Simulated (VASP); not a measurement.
Consider the following.

```yaml
crystal:
  lattice:
    - [4.04217, 0.00000, 0.00000]
    - [0.00000, 4.04217, 0.00000]
    - [0.00000, 0.00000, 4.04217]
  atoms:
    - { symbol: Ba, position: [0.00000, 0.00000, 0.00000] }
    - { symbol: Li, position: [0.50000, 0.50000, 0.50000] }
    - { symbol: F, position: [0.00000, 0.50000, 0.50000] }
    - { symbol: F, position: [0.50000, 0.00000, 0.50000] }
    - { symbol: F, position: [0.50000, 0.50000, 0.00000] }
```

These are PBE GGA, VASP's PBE PAW potentials (set 64) (plane waves; VASP) values and carry that method's errors. Numerical set-up: 500 eV cut-off, 5×5×5 Γ-centred mesh, Gaussian smearing of 0.050 eV, potentials Ba_sv Li_sv F.

Predict the energy per atom (σ→0).

| Item | Result |
|---|---|
| energy per atom (σ→0) | -5.332 eV/atom |

The structure comes from a computed database's BaLiF3 entry (Pm-3m); how it stands against other phases isn't given here. It was relaxed first.
